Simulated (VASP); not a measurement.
# CsLi4Fe (F-43m) in VASP: single point with PBE

Aim: the single point of CsLi4Fe with PBE.

Everything below comes from runs of VASP 6.6.1. Logs are shortened: lines on timing, memory, paths and dates and some standing lists are left out, and cuts for length are marked.

**1. The cell of the first run**

Symmetry: F-43m, No. 216, cubic system. The conventional cell has a = 7.323 Å, b = 7.323 Å, c = 7.323 Å, α = 90.00°, β = 90.00°, γ = 90.00°. Cs (site symmetry -43m) has 12 Li at 3.04 Å and 4 Fe at 3.17 Å as nearest neighbours. Around Li (site symmetry 3m) lie 6 Li at 2.57 to 2.61 Å. Fe (site symmetry -43m) has 12 Li at 3.03 Å and 4 Cs at 3.17 Å as nearest neighbours.

The cell was built by a generator and needn't be a form met in nature.

**2. Single point, PBE, collinear spin, typed start (species swapped into the CeInNi4 type (F-43m, No. 216))**

File INCAR:

```
SYSTEM = CsLi4Fe
PREC = Accurate ; ENCUT = 520
EDIFF = 1E-6 ; ISMEAR = 0
SIGMA = 0.1 ; LREAL = .FALSE.
LASPH = .TRUE. ; NELM = 150
ALGO = Normal ; ISIF = 2
LWAVE = .FALSE. ; LCHARG = .FALSE.
ISPIN = 2 ; MAGMOM = 0 0 0 0 0 4
LORBIT = 11 ; LMAXMIX = 4
GGA = PE ; NBANDS = 28
```

File KPOINTS:

```
Automatic mesh
0
G
  4 4 4
  0 0 0
```

File POSCAR:

```
CsLi4Fe
1.0
    0.0000000000      3.6615420700      3.6615420700
    3.6615420700      0.0000000000      3.6615420700
    3.6615420700      3.6615420700      0.0000000000
Cs Li Fe
1 4 1
Direct
    0.7500000000      0.7500000000      0.7500000000
    0.1261584400      0.6215246900      0.1261584400
    0.1261584400      0.1261584400      0.6215246900
    0.1261584400      0.1261584400      0.1261584400
    0.6215246900      0.1261584400      0.1261584400
    0.5000000000      0.5000000000      0.5000000000
```

Potentials or basis: VASP PAW PBE potentials, release 64 (Cs_sv, Li_sv, Fe).

Started as:

```bash
$ cat potpaw_PBE.64/Cs_sv/POTCAR potpaw_PBE.64/Li_sv/POTCAR potpaw_PBE.64/Fe/POTCAR > POTCAR
$ mpirun -np 1 vasp_std > vasp.out
```

OUTCAR:

```text
SYSTEM = CsLi4Fe
   PREC = Accurate
   ENCUT = 520
   EDIFF = 1E-6
   ISMEAR = 0
   LREAL = .FALSE.
   LASPH = .TRUE.
   NELM = 150
   ISIF = 2
   ISPIN = 2
   LORBIT = 11
   GGA = PE

 ion  position               nearest neighbor table
   1  0.750  0.750  0.750-
   2  0.126  0.622  0.126-   3 2.57   4 2.57   5 2.57
   3  0.126  0.126  0.622-   2 2.57   4 2.57   5 2.57
   4  0.126  0.126  0.126-   2 2.57   3 2.57   5 2.57
   5  0.622  0.126  0.126-   2 2.57   3 2.57   4 2.57
   6  0.500  0.500  0.500-

  LATTYP: Found a face centered cubic cell.
 ALAT       =     7.3230841400

  Lattice vectors:

 A1 = (   0.0000000000,   3.6615420700,   3.6615420700)
 A2 = (   3.6615420700,   0.0000000000,   3.6615420700)
 A3 = (   3.6615420700,   3.6615420700,   0.0000000000)

Analysis of symmetry for initial positions (statically):
=====================================================================
 Subroutine PRICEL returns:
 Original cell was already a primitive cell.

 Routine SETGRP: Setting up the symmetry group for a
 face centered cubic supercell.

 Subroutine GETGRP returns: Found 24 space group operations
 (whereof 24 operations were pure point group operations)
 out of a pool of 48 trial point group operations.

The static configuration has the point symmetry T_d .

Analysis of symmetry for dynamics (positions and initial velocities):
=====================================================================
 Subroutine PRICEL returns:
 Original cell was already a primitive cell.

 Routine SETGRP: Setting up the symmetry group for a
 face centered cubic supercell.

 Subroutine GETGRP returns: Found 24 space group operations
 (whereof 24 operations were pure point group operations)
 out of a pool of 48 trial point group operations.

The dynamic configuration has the point symmetry T_d .

Analysis of structural, dynamic, and magnetic symmetry:
=====================================================================
 Subroutine PRICEL returns:
 Original cell was already a primitive cell.

 Routine SETGRP: Setting up the symmetry group for a
 face centered cubic supercell.

 Subroutine GETGRP returns: Found 24 space group operations
 (whereof 24 operations were pure point group operations)
 out of a pool of 48 trial point group operations.

The overall configuration has the point symmetry T_d .
[... 120 lines left out ...]
   LRPA    =     F    only Hartree local field effects (RPA)
 spin polarized calculation
 Gauss-broadening in eV      SIGMA  =   0.10
  energy-cutoff  :      520.00
  volume of cell :       98.18
 maximum number of plane-waves:      2685
 NGX is ok and might be reduce to    40
   NGX = 19   NGY = 19   NGZ = 19

 number of electron      29.0000014 magnetization       2.5942470

 Free energy of the ion-electron system (eV)
  ---------------------------------------------------
  ext. energy  EPLUGINS =         0.00000000
  ---------------------------------------------------
  free energy    TOTEN  =       -11.81735787 eV

  energy without entropy =      -11.77929096  energy(sigma->0) =      -11.79832441

 E-fermi :   3.4877     XC(G=0):  -9.3564

 val. band max:        3.4241069688   @ k =   0.2500   0.0000   0.0000
 cond. band min:       3.5034127317   @ k =   0.0000   0.0000   0.0000
 fundamental gap:      0.0793057629
 Fermi energy:         3.4876500532

 spin component 1

 k-point     1 :       0.0000    0.0000    0.0000
  band No.  band energies     occupation
      1     -42.6696      1.00000
      2     -42.5946      1.00000
      3     -42.5946      1.00000
      4     -42.5946      1.00000
      5     -18.9545      1.00000
      6      -6.0498      1.00000
[... 221 lines left out ...]
     25      10.7719      0.00000
     26      11.4114      0.00000
 Fermi energy:         3.4876500532

 spin component 2

 k-point     1 :       0.0000    0.0000    0.0000
  band No.  band energies     occupation
      1     -42.6781      1.00000
      2     -42.6034      1.00000
      3     -42.6034      1.00000
      4     -42.6034      1.00000
      5     -18.9538      1.00000
      6      -6.0638      1.00000
[... 221 lines left out ...]
     25      10.8113      0.00000
     26      11.5670      0.00000
 [bands above 26 left out]

------------------------ aborting loop because EDIFF is reached ----------------------------------------

  FORCE on cell =-STRESS in cart. coord.  units (eV):
  Direction    XX          YY          ZZ          XY          YZ          ZX
  --------------------------------------------------------------------------------------
  -------------------------------------------------------------------------------------
  Total        7.0043876      7.0043876      7.0043876      0.0000000      0.0000000      0.0000000
  in kB      114.3032741    114.3032741    114.3032741      0.0000000      0.0000000      0.0000000
  external PRESSURE =     114.3032741 kB  Pullay stress =       0.0000000 kB

 VOLUME and BASIS-vectors are now :
 -----------------------------------------------------------------------------
  energy-cutoff  :      520.00
  volume of cell :       98.18
      direct lattice vectors                 reciprocal lattice vectors
     0.000000000  3.661542070  3.661542070    -0.136554487  0.136554487  0.136554487
     3.661542070  0.000000000  3.661542070     0.136554487 -0.136554487  0.136554487
     3.661542070  3.661542070  0.000000000     0.136554487  0.136554487 -0.136554487

 POSITION                                       TOTAL-FORCE (eV/Angst)
 -----------------------------------------------------------------------------------
      5.49231      5.49231      5.49231         0.000000      0.000000      0.000000
      2.73767      0.92387      2.73767        -0.128157      0.128157     -0.128157
      2.73767      2.73767      0.92387        -0.128157     -0.128157      0.128157
      0.92387      0.92387      0.92387         0.128157      0.128157      0.128157
      0.92387      2.73767      2.73767         0.128157     -0.128157     -0.128157
      3.66154      3.66154      3.66154         0.000000      0.000000      0.000000
 -----------------------------------------------------------------------------------
    total drift:                               -0.000036     -0.000036     -0.000036

  FREE ENERGIE OF THE ION-ELECTRON SYSTEM (eV)
  ---------------------------------------------------
  free  energy   TOTEN  =       -11.8173578658 eV

  energy  without entropy=      -11.7792909606  energy(sigma->0) =      -11.79832441

 total charge

# of ion       s       p       d       tot
------------------------------------------
    1        1.864   4.530   0.252   6.646
    2        2.055   0.071   0.000   2.126
    3        2.055   0.071   0.000   2.126
    4        2.055   0.071   0.000   2.126
    5        2.055   0.071   0.000   2.126
    6        0.481   0.182   6.136   6.799
--------------------------------------------------
tot         10.564   4.996   6.388  21.948

 magnetization (x)

# of ion       s       p       d       tot
------------------------------------------
    1        0.006   0.031  -0.036   0.001
    2        0.001  -0.006   0.000  -0.005
    3        0.001  -0.006   0.000  -0.005
    4        0.001  -0.006   0.000  -0.005
    5        0.001  -0.006   0.000  -0.005
    6        0.043  -0.010   2.751   2.784
--------------------------------------------------
tot          0.053  -0.005   2.715   2.763
```

OSZICAR:

```text
N       E                     dE             d eps       ncg     rms          rms(c)
DAV:   1     0.210229951796E+03    0.21023E+03   -0.11657E+04   896   0.107E+03
DAV:   2     0.174251685304E+02   -0.19280E+03   -0.17834E+03   896   0.284E+02
[... 11 lines left out ...]
DAV:  14    -0.118174259483E+02    0.11117E-02   -0.25774E-03  1316   0.241E-01    0.149E-01
DAV:  15    -0.118173608979E+02    0.65050E-04   -0.30902E-04  1336   0.972E-02    0.548E-02
DAV:  16    -0.118173606219E+02    0.27603E-06   -0.15840E-04  1356   0.646E-02    0.325E-02
DAV:  17    -0.118173572596E+02    0.33623E-05   -0.15487E-05  1104   0.207E-02    0.471E-03
DAV:  18    -0.118173586243E+02   -0.13647E-05   -0.80057E-06   984   0.160E-02    0.143E-02
DAV:  19    -0.118173578658E+02    0.75847E-06   -0.87495E-07   564   0.706E-03
   1 F= -.11817358E+02 E0= -.11798324E+02  d E =-.380669E-01  mag=     2.5936
```

stdout:

```text
POSCAR found type information on POSCAR CsLiFe
 POSCAR found :  3 types and       6 ions
 scaLAPACK will be used
 LDA part: xc-table for (Slater+PW92), standard interpolation
 POSCAR, INCAR and KPOINTS ok, starting setup
 FFT: planning ... GRIDC
 FFT: planning ... GRID_SOFT
 FFT: planning ... GRID
 WAVECAR not read
 entering main loop
```

Wall time 70 s (1 thread of Intel Xeon Platinum 8488C (Sapphire Rapids), shared host); peak memory 0.29 GiB.

Results:

```yaml
Free_energy: -11.8174 eV
Largest_force: 0.222 eV/Å
Band_gap_on_the_k_mesh: none (metal or under the smearing width)
Net_moment: 2.59 μB per cell
Site_moments: Cs +0.00; Li -0.01; Fe +2.78 μB
Valence_electrons_inside_the_program's_atomic_spheres: Cs 6.65; Li 2.13; Fe 6.80
```

Forces in eV/Å, atoms in the order of the input:
```
Cs   0.000  0.000  0.000
Li  -0.128  0.128 -0.128
Li  -0.128 -0.128  0.128
Li   0.128  0.128  0.128
Li   0.128 -0.128 -0.128
Fe   0.000  0.000  0.000
```

Caveat: the k mesh is coarse (spacing up to 0.37 Å⁻¹), so the values aren't converged; the cutoff is under 1.25 times the usual one of these potentials, so pressure, stress and relaxed cells hold a basis-set (Pulay) error. The run has no spin-orbit coupling, so splittings on Cs are missing.
